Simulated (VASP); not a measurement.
Input of a VASP 6.6.1 run:

File INCAR:

```
SYSTEM = Si
PREC = Accurate
ENCUT = 520
EDIFF = 1E-6
ISMEAR = -1
SIGMA = 0.02
LREAL = .False.
LASPH = .True.
NELM = 80
ALGO = Normal
ISIF = 2
LWAVE = .False.
LCHARG = .False.
GGA = PE
NBANDS = 11
```

The input KPOINTS:

```
regular mesh
0
Gamma
  8 8 8
  0 0 0
```

The input POSCAR:

```
Si
1.0
    0.0000000000      2.6453551433      2.7783212373
    2.6453551433      0.0000000000      2.7783212373
    2.6453551433      2.6453551433      0.0000000000
Si
2
Direct
    0.0000000000      0.0000000000      0.0000000000
    0.2500000000      0.2500000000      0.2500000000
```

Potentials or basis: VASP PAW PBE potentials, release 64 (Si).

Command:

```console
$ cat potpaw_PBE.64/Si/POTCAR > POTCAR
$ mpirun -np 1 vasp_std > vasp.out
```

Question: What does it give for the pressure?

Answer: 4.9 GPa.

Question: What does it give for the band gap on the k mesh?

Answer: 0.30 eV, indirect (least direct gap 2.40 eV).

Stress tensor (GPa, compression positive):
```
6.61 0.00 0.00
0.00 6.61 0.00
0.00 0.00 1.47
```

Caveat: the cell differs from its parent crystal (epitaxial xy strain -2.8%). A k mesh can miss the band edges.

Time and hardware: the PBE single point behind this (2 atoms in its input) needed 38 s (wall time) on one MPI rank of Intel Xeon Platinum 8175M (Skylake/Cascade Lake). The host was shared with other jobs.
